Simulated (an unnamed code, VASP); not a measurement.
# GaN: VASP beside the unnamed code

Aim: how closely do two programs agree when they are given the same cell, functional and k mesh? The structure shown is the end of the unnamed-code relaxation below.

Program: the unnamed code. Level of theory: plane waves, with VASP 6.6.1 beside it; PBEsol. Results are calculated unless marked as measured.

**1. The starting structure**

Symmetry: P6_3mc, No. 186, hexagonal system. The conventional cell has a = 3.220 Å, b = 3.220 Å, c = 5.156 Å, α = 90.00°, β = 90.00°, γ = 120.00°. Nearest to Ga lie 4 N at 1.96 Å. Nearest to N lie 4 Ga at 1.96 Å. Farther neighbours and most contacts between anions are not listed.

**2. The unnamed code: relaxation, PBEsol**

The unnamed code runs on its default PAW (the set named soft_2) files.

This run makes the geometry at which the two programs are then compared.

The input, input.yaml:

```yaml
crystal:
  lattice:
    - [3.22, 0.0, 0.0]
    - [-1.61, 2.7886018002, 0.0]
    - [0.0, 0.0, 5.24]
  atoms:
    - { symbol: Ga, position: [0.3333333333, 0.6666666667, 0.0] }
    - { symbol: "N", position: [0.3333333333, 0.6666666667, 0.377] }
    - { symbol: Ga, position: [0.6666666667, 0.3333333333, 0.5] }
    - { symbol: "N", position: [0.6666666667, 0.3333333333, 0.877] }
kpoints:
  mp_grid: { grid: [8, 8, 4] }
scf:
  occupations: { method: fixed }
  max_iter: 120
hamiltonian:
  xc: pbesol
output: {}
relax:
  f_tol: 0.01
  max_steps: 40
  cell: { fix: [a, b, angles] }
```

Run with:

```sh
$ dft run input.yaml --threads 8 --pin off --max-ram 16384MiB --backend cpu --events-out ev --progress --plain --runs-dir out
```

Numbers of over 12 decimals in the logs are rounded to 6 here.

Log:

```text
Engine: dft, x86_64-unknown-linux-gnu
Pseudopotentials: kind: paw
Pseudopotential: Ga, paw, valence charge 13, recommended cutoff 420 eV (normal), Ga.paw
Pseudopotential: N, paw, valence charge 5, recommended cutoff 420 eV (normal), N.paw
Functional definition: PBEsol
  exchange = pbesol_x
  correlation = pbesol_c
Crystal: 4 atoms, lattice volume = 47.052 Å³
Basis set: ecut = 420 eV, 941 PW (Γ), exchange–correlation on 48×48×72 points (8 copies of the dense FFT grid, shifted against one another)
Bands: 22, of which v1, the nominal top of the filled ones, is band 18 counted from 1 (17 counted from 0)
Symmetry: 12 space group operations
Space group: P63mc (ITA 186), of the structure as read, at distance tolerance 3.6e-5 Å
k-points: 30 of 256 (time reversal used)
Non-local potential: Ga, projectors of the file, l = 0: 2, l = 1: 2, l = 2: 3, l = 3: 1
Non-local potential: N, projectors of the file, l = 0: 2, l = 1: 2, l = 2: 1
PAW form: soft (Blöchl's): semilocal exchange-correlation on the pseudo side does not see the compensation charge
PAW frozen core: Ga, regenerated for the run's functional, and the local potential with it (the file was generated under x = pbe(κ = 0.804, μ = 0.219515), c = pbe(β = 0.066725))
PAW frozen core: N, regenerated for the run's functional, and the local potential with it (the file was generated under x = pbe(κ = 0.804, μ = 0.219515), c = pbe(β = 0.066725))
PAW one-centre angular grid: Ga, 590 points (default); XC on 64 Gauss nodes
PAW one-centre angular grid: N, 110 points (default); XC on 64 Gauss nodes
Initial density: superposition of atomic densities (neutral atoms: chi_scale 0, normalization atom), corrected by the library's trained network
Initial wavefunctions: pseudopotential atomic-orbital guess
Functional: x = pbesol(κ = 0.804, μ = 0.123457), c = pbesol(β = 0.046)
SCF iter   1: F=—  HF=-8245.684605 eV  |F-HF|=—  |Δ(HF+E_count)|=         —  Δρ=1.27e-2  dr2=7.46e-2  ethr=1.77e-3  ⟨swp⟩=4.1  Hψ=2316  notcnv=0  defer=21
preconditioner: auto → Resta (q_TF=auto, 2.609 Å⁻¹)  ε∞=5.0  [insulator: Δε(μ)=1.562 eV  Ē_g=16.267 eV  n_scr=22 (ndim 8)  ℏωp=32.5 eV  f_vac=0.011  ε∞_Penn≈5.0]
SCF iter   2: F=—  HF=-8245.663769 eV  |F-HF|=—  |Δ(HF+E_count)|=   2.08e-2  Δρ=1.79e-3  dr2=1.50e-3  ethr=2.07e-4  ⟨swp⟩=2.0  Hψ=1065  notcnv=0  defer=60
SCF iter   3: F=—  HF=-8245.663620 eV  |F-HF|=—  |Δ(HF+E_count)|=   1.48e-4  Δρ=8.91e-4  dr2=2.89e-4  ethr=4.16e-6  ⟨swp⟩=2.1  Hψ=909  notcnv=0  defer=60
SCF iter   4: F=—  HF=-8245.663650 eV  |F-HF|=—  |Δ(HF+E_count)|=   2.92e-5  Δρ=1.90e-4  dr2=1.82e-5  ethr=8.03e-7  ⟨swp⟩=2.1  Hψ=1204  notcnv=0  defer=14
SCF iter   5: F=—  HF=-8245.663622 eV  |F-HF|=—  |Δ(HF+E_count)|=   2.78e-5  Δρ=1.10e-4  dr2=3.78e-6  ethr=5.05e-8  ⟨swp⟩=2.0  Hψ=1196  notcnv=0
SCF iter   6: F=—  HF=-8245.663624 eV  |F-HF|=—  |Δ(HF+E_count)|=   2.66e-6  Δρ=1.65e-5  dr2=1.04e-7  ethr=1.05e-8  ⟨swp⟩=2.5  Hψ=1196  notcnv=0
SCF iter   7: F=-8245.663624 eV  HF=-8245.663624 eV  |F-HF|=6.76e-9  |Δ(HF+E_count)|=   6.50e-8  Δρ=3.35e-6  dr2=4.82e-9  ethr=2.78e-10  ⟨swp⟩=4.0  Hψ=2081  notcnv=0
SCF 1 converged in 7 iterations: F = -8245.663624 eV  dr2 = 4.82e-9
  greatest PAW one-centre occupation: 0.995 electrons in one spin orbital (limit 2), on the Ga atom at site 0 (counted from 0), in its partial waves of l = 2
relax step   1: F+E_penalty+E_count = -8245.66362441 eV  Δ(F+E_penalty+E_count) = +0.000e0 eV  max|allowed force component| = 5.580e-3 eV/Å  Δτ_max = 0.0000 Å  P = -5.935 GPa  Ω = 47.052 Å³  fix = [a, b, alpha, beta, gamma]  reactions: a -6.022, b -6.022 GPa  (7 SCF iters, dr2 threshold 1.00e-7 eV, accepted)
[...]
relax step   4: F+E_penalty+E_count = -8245.67938209 eV  Δ(F+E_penalty+E_count) = -1.046e-5 eV  max|allowed force component| = 8.175e-3 eV/Å  Δτ_max = 0.0003 Å  P = -3.185 GPa  Ω = 46.307 Å³  energy of the carried Pulay correction = +2.383e-3 eV  fix = [a, b, alpha, beta, gamma]  reactions: a -4.760, b -4.760 GPa  (4 SCF iters, dr2 threshold 1.30e-8 eV, accepted)
[...]
relax step   5: F+E_penalty+E_count = -8245.67713709 eV  Δ(F+E_penalty+E_count) = +2.245e-3 eV  max|allowed force component| = 8.671e-3 eV/Å  Δτ_max = 0.0000 Å  P = -3.249 GPa  Ω = 46.307 Å³  fix = [a, b, alpha, beta, gamma]  reactions: a -4.800, b -4.800 GPa  stress off target by 1.47e-1 GPa on what of the cell is left free  SCF on the basis re-selected at this cell (its energy is not comparable with the rows above)  (6 SCF iters)
[...]
relax step   6: F+E_penalty+E_count = -8245.67718640 eV  Δ(F+E_penalty+E_count) = -4.931e-5 eV  max|allowed force component| = 5.105e-5 eV/Å  Δτ_max = 0.0003 Å  P = -3.201 GPa  Ω = 46.295 Å³  energy of the carried Pulay correction = +3.925e-5 eV  fix = [a, b, alpha, beta, gamma]  reactions: a -4.802, b -4.802 GPa  (3 SCF iters, dr2 threshold 5.37e-8 eV, accepted)
[...]
relax step   7: F+E_penalty+E_count = -8245.67713699 eV  Δ(F+E_penalty+E_count) = +4.941e-5 eV  max|allowed force component| = 4.563e-5 eV/Å  Δτ_max = 0.0000 Å  P = -3.202 GPa  Ω = 46.295 Å³  fix = [a, b, alpha, beta, gamma]  reactions: a -4.802, b -4.802 GPa  stress off target by 8.72e-4 GPa on what of the cell is left free  SCF on the basis re-selected at this cell (its energy is not comparable with the rows above)  (5 SCF iters)
basis re-selected at this cell: Δ(F+E_penalty+E_count) = +4.941e-5 eV, ΔP = -0.001 GPa vs the last step (what re-selecting the basis moved, of the pressure what is left beyond the Pulay correction that the steps carried, after the strain that the cell walked since its last selection, with what the two solves' SCF thresholds leave and, on support functions, any second-order correction that the steps lacked; it is no m [...]
SCF converged after 5 iterations
Free energy (F): -8245.677137 eV
Harris-Foulkes:  -8245.677137 eV  (|F-HF|=9.09e-12)
Internal energy: -8245.677137 eV  (E = F + TS)
E sigma→0 (E₀):  -8245.677137 eV
Fermi energy:    9.382296 eV
--- Per-component energies (eV) ---
  E_band       = -21.586915
  E_kinetic    = 492.090842
  E_local      = -3925.975419  (includes V_loc(G=0)·N_el)
  E_nonlocal   = 950.992592
  E_hartree    = 1801.564067
  E_xc         = -254.840442
  E_vxc        = -267.030278  (∫ρ·V_xc dr)
  E_paw        = -4152.212555  (= ΣΔE_a)
  E_vpaw       = -874.792844  (= ΣTr[D̂ρ^β])
  E_aug_tail   = 0.000093  (compensation charges beyond the density's cutoff)
  E_ewald      = -3159.078468
  E_core_change = 1.782153  (= ΣΔE_core)
  E_smearing   = -0.000000  (= −TS)
  E_closure    = 0.000000  (closes the sum)
  Σ components = -8245.677137   (vs F -8245.677137, Δ=0.00e0)
--- Forces (eV/Å), atoms counted from 1 ---
  atom   1  Ga     0.00000000    -0.00000000     0.00004601
  atom   2  N      0.00000000    -0.00000000    -0.00004526
  atom   3  Ga    -0.00000000     0.00000000     0.00004601
  atom   4  N     -0.00000000     0.00000000    -0.00004526
  max |Σ_I F_I| component: 1.50e-6 eV/Å
--- Stress (GPa, compression-positive) ---
       -4.802294      -0.000000       0.000000
        0.000000      -4.802294       0.000000
        0.000000       0.000000      -0.000872
  P = ⅓ Tr σ = -3.2018 GPa (-32.018 kbar)
--- Relaxed structure (5 steps of the walk, 5 accepted, 2 SCFs on fresh bases) ---
  F+E_penalty+E_count = -8245.67713699 eV   max|allowed force component| = 4.563e-5 eV/Å   (the final SCF, on the basis selected at the relaxed cell)
  cell:  # Å, volume = 46.2947 Å³
    - [3.220000, 0, 0]
    - [-1.610000, 2.788602, 0]
    - [0, 0, 5.155720]
  atoms:
    - { symbol: Ga, position: [0.333333, 0.666667, -0.00125027] }
    - { symbol: N, position: [0.333333, 0.666667, 0.378250] }
    - { symbol: Ga, position: [0.666667, 0.333333, 0.498750] }
    - { symbol: N, position: [0.666667, 0.333333, 0.878250] }
```

Elapsed: 5.6 s, on 8 threads of Intel Xeon at 2.70GHz, shared host; peak memory 0.46 GiB.

In the SCF lines HF is the Harris–Foulkes energy and dr2 the Hartree energy of the density residual, in eV; the loop may stop once dr2 is under the threshold and the program's other checks hold. Hψ counts applications of the Hamiltonian.

**3. VASP: single point, PBEsol**

The same cell, functional and mesh now go to VASP, with its own data sets.

Lines of VASP's logs that name or quote its potential files are left out.

The input, INCAR:

```
SYSTEM = GaN
PREC = Accurate
ENCUT = 600
EDIFF = 1E-06
NELM = 120
ISMEAR = 0
SIGMA = 0.01
LREAL = .FALSE.
ALGO = Normal
GGA = PS
NBANDS = 24
LORBIT = 11
LWAVE = .FALSE.
LCHARG = .FALSE.
ISIF = 2
LASPH = .TRUE.
GGA_COMPAT = .FALSE.
EFERMI = MIDGAP
```

The input, POSCAR:

```
GaN
1.0
    3.2200000000      0.0000000000      0.0000000000
   -1.6100000000      2.7886018002      0.0000000000
    0.0000000000      0.0000000000      5.1557198826
Ga N
2 2
Direct
    0.3333333333      0.6666666667      0.9987497302
    0.6666666667      0.3333333333      0.4987497302
    0.3333333333      0.6666666667      0.3782502698
    0.6666666667      0.3333333333      0.8782502698
```

The input, KPOINTS:

```
Automatic mesh
0
Gamma
8 8 4
0 0 0
```

PAW data sets: Ga_d and N (PBE family, release 64).

Run with:

```sh
$ mpirun -np 1 vasp_std
```

Log:

```text
[banner, memory and clock lines left out]
running    1 mpi-ranks, on    1 nodes
 distrk:  each k-point on    1 cores,    1 groups
 distr:  one band on    1 cores,    1 groups

 POSCAR found type information on POSCAR GaN
 POSCAR found :  2 types and       4 ions
|                                                                             |
|               ----> ADVICE to this user running VASP <----                  |
|                                                                             |
|     You enforced a specific xc type in the INCAR file but a different       |
|     [... a line on the potential file left out ...]
|     I HOPE YOU KNOW WHAT YOU ARE DOING!                                     |
|                                                                             |

 LDA part: xc-table for (Slater+PW92), standard interpolation
 POSCAR, INCAR and KPOINTS ok, starting setup
 FFT: planning ... GRIDC
 FFT: planning ... GRID_SOFT
 FFT: planning ... GRID
 WAVECAR not read
 entering main loop
       N       E                     dE             d eps       ncg     rms          rms(c)
DAV:   1     0.294735622009E+03    0.29474E+03   -0.19772E+04  1504   0.304E+03
DAV:   2     0.774695881485E+01   -0.28699E+03   -0.27393E+03  1576   0.560E+02
DAV:   3    -0.286365906662E+02   -0.36384E+02   -0.36048E+02  1728   0.156E+02
DAV:   4    -0.298190179244E+02   -0.11824E+01   -0.11801E+01  1776   0.317E+01
DAV:   5    -0.298422559518E+02   -0.23238E-01   -0.23227E-01  1736   0.404E+00    0.101E+01
DAV:   6    -0.262263865749E+02    0.36159E+01   -0.10897E+01  2488   0.525E+01    0.301E+00
DAV:   7    -0.262982930905E+02   -0.71907E-01   -0.14384E+00  1504   0.964E+00    0.260E+00
DAV:   8    -0.262792743278E+02    0.19019E-01   -0.25633E-01  2480   0.672E+00    0.106E+00
DAV:   9    -0.262538104131E+02    0.25464E-01   -0.98069E-02  2400   0.509E+00    0.320E-01
DAV:  10    -0.262546944667E+02   -0.88405E-03   -0.54070E-03  1664   0.724E-01    0.106E-01
DAV:  11    -0.262544934901E+02    0.20098E-03   -0.13480E-03  2192   0.653E-01    0.330E-02
DAV:  12    -0.262545074788E+02   -0.13989E-04   -0.14753E-04  1552   0.910E-02    0.349E-02
DAV:  13    -0.262545082913E+02   -0.81242E-06   -0.62756E-05  2416   0.897E-02    0.297E-02
DAV:  14    -0.262545049148E+02    0.33764E-05   -0.10538E-05  1960   0.300E-02    0.173E-02
DAV:  15    -0.262545043459E+02    0.56890E-06   -0.14336E-06  1168   0.953E-03
   1 F= -.26254504E+02 E0= -.26254504E+02  d E =0.000000E+00
```

OUTCAR, selected parts (step 3):

```text
ion  position               nearest neighbor table
   1  0.333  0.667  0.999-   3 1.96   4 1.96   4 1.96   4 1.96
   2  0.667  0.333  0.499-   4 1.96   3 1.96   3 1.96   3 1.96
   3  0.333  0.667  0.378-   1 1.96   2 1.96   2 1.96   2 1.96
   4  0.667  0.333  0.878-   2 1.96   1 1.96   1 1.96   1 1.96

  LATTYP: Found a hexagonal cell.
 ALAT       =     3.2200000000
 C/A-ratio  =     1.6011552430

 Subroutine GETGRP returns: Found 12 space group operations
 (whereof  6 operations were pure point group operations)

The static configuration has the point symmetry C_3v.
 The point group associated with its full space group is C_6v.

 Found     30 irreducible k-points:

   k-points           NKPTS =     30   k-points in BZ     NKDIM =     30   number of bands    NBANDS=     24

   dimension x,y,z NGX =    28 NGY =   28 NGZ =   42
   dimension x,y,z NGXF=    56 NGYF=   56 NGZF=   84

   ENCUT  =  600.0 eV  44.10 Ry    6.64 a.u.   6.43  6.43 10.30*2*pi/ulx,y,z

   NELECT =      36.0000    total number of electrons

 k-points in reciprocal lattice and weights: Automatic mesh
   0.00000000  0.00000000  0.00000000       0.004
   0.12500000  0.00000000  0.00000000       0.023
   0.25000000  0.00000000  0.00000000       0.023
   0.37500000  0.00000000  0.00000000       0.023
   0.50000000  0.00000000  0.00000000       0.012
   0.12500000  0.12500000  0.00000000       0.023
   0.25000000  0.12500000  0.00000000       0.047
   0.37500000  0.12500000  0.00000000       0.047
   0.25000000  0.25000000  0.00000000       0.023
[...]
0.25000000  0.25000000  0.50000000       0.023
   0.37500000  0.25000000  0.50000000       0.023

 average (electrostatic) potential at core
       1 -63.4582       2 -63.4582       3 -62.2813       4 -62.2813

 E-fermi :   5.9565

 k-point     1 :       0.0000    0.0000    0.0000
  band No.  band energies     occupation
    ...
     14       3.9371      2.00000
     15       3.9371      2.00000
     16       5.0126      2.00000
     17       5.0126      2.00000
     18       5.0693      2.00000
     19       6.8437      0.00000
     20       8.9544      0.00000
     21      14.1946      0.00000
     22      14.6133      0.00000
     23      14.6133      0.00000
    ...

 k-point     2 :       0.1250    0.0000    0.0000
  band No.  band energies     occupation
    ...
     14       2.8796      2.00000
     15       3.6288      2.00000
     16       3.8474      2.00000
     17       4.8781      2.00000
     18       4.9047      2.00000
     19       7.9126      0.00000
     20       9.8246      0.00000
     21      13.4880      0.00000
     22      14.0061      0.00000
     23      15.0084      0.00000
    ...

 k-point     3 :       0.2500    0.0000    0.0000
  band No.  band energies     occupation
    ...
     14       1.0097      2.00000
     15       2.1591      2.00000
     16       2.9931      2.00000
     17       4.3717      2.00000
     18       4.5292      2.00000
     19       9.2354      0.00000
     20      10.6509      0.00000
     21      12.3430      0.00000
     22      13.3425      0.00000
     23      15.0715      0.00000
    ...

  Total       -1.4877218     -1.4877218     -0.0832277      0.0000000     -0.0000000      0.0000000
  in kB      -51.4873594    -51.4873594     -2.8803618      0.0000000     -0.0000000      0.0000000
  external PRESSURE =     -35.2850269 kB  Pullay stress =       0.0000000 kB

  energy-cutoff  :      600.00
  volume of cell :       46.29
      direct lattice vectors                 reciprocal lattice vectors
     3.220000000  0.000000000  0.000000000     0.310559006  0.179301326  0.000000000
    -1.610000000  2.788601800  0.000000000     0.000000000  0.358602652  0.000000000
     0.000000000  0.000000000  5.155719883     0.000000000  0.000000000  0.193959335

 POSITION                                       TOTAL-FORCE (eV/Angst)
 -----------------------------------------------------------------------------------
     -0.00000      1.85907      5.14927        -0.000000      0.000000      0.001440
      1.61000      0.92953      2.57141         0.000000      0.000000      0.001440
     -0.00000      1.85907      1.95015         0.000000      0.000000     -0.001440
      1.61000      0.92953      4.52801         0.000000     -0.000000     -0.001440
 -----------------------------------------------------------------------------------
    total drift:                                0.000000      0.000000     -0.000986

  FREE ENERGIE OF THE ION-ELECTRON SYSTEM (eV)
  ---------------------------------------------------
  free  energy   TOTEN  =       -26.2545043459 eV

  energy  without entropy=      -26.2545043459  energy(sigma->0) =      -26.25450435

 total charge
# of ion       s       p       d       tot
------------------------------------------
    1        0.787   0.886  10.173  11.845
    2        0.787   0.886  10.173  11.845
    3        1.215   2.489   0.000   3.703
    4        1.215   2.489   0.000   3.703
--------------------------------------------------
tot          4.003   6.748  20.345  31.096

[... 3 further parts left out ...]
```

The run ends at a pressure of -3.53 GPa, with forces up to 0.0014 eV/Å.

**4. Side by side**

Known differences besides the potentials themselves: fixed occupations in the unnamed code, narrow Gaussian smearing in VASP; the cutoff is 420 eV in the unnamed code and 600 eV in VASP; the unnamed code makes its cores anew for this functional, VASP keeps those of its PBE data sets; the unnamed code's pressure holds a Pulay correction, VASP's none. Total energies have different zeros and are not compared.

Compared:

```tsv
quantity	unnamed code	VASP	difference
pressure (GPa)	-3.20	-3.53	+0.33
gap on the k mesh (eV)	1.755	1.774	-0.019
```

A gap on the mesh is an upper bound, since the band edges may lie between its points.

**5. What came out**

| Property | Result |
| --- | --- |
| difference in gap on the k mesh (single point, PBEsol) | -0.019 eV |

In words: The difference in gap on the k mesh is -0.019 eV (single point, PBEsol), within the 0.08 eV picked in this series as the mark of a large difference. How closely two codes agree says nothing of how well the functional describes the real material.

[Lines on the potential files, build, host, timing and source positions are cut from VASP's logs without a mark.]

[Logs are printed without paths, hosts, clocks, repeated set-up lines and the standing remarks that a program may print on its own settings, such as how far it seeks lower states.]

[Hosts, paths, dates, database ids (printed as entryN), source tags and the programs' standing remarks are cut or masked in the printed files.]

[VASP runs that did not converge can be left out without a line of their own.]
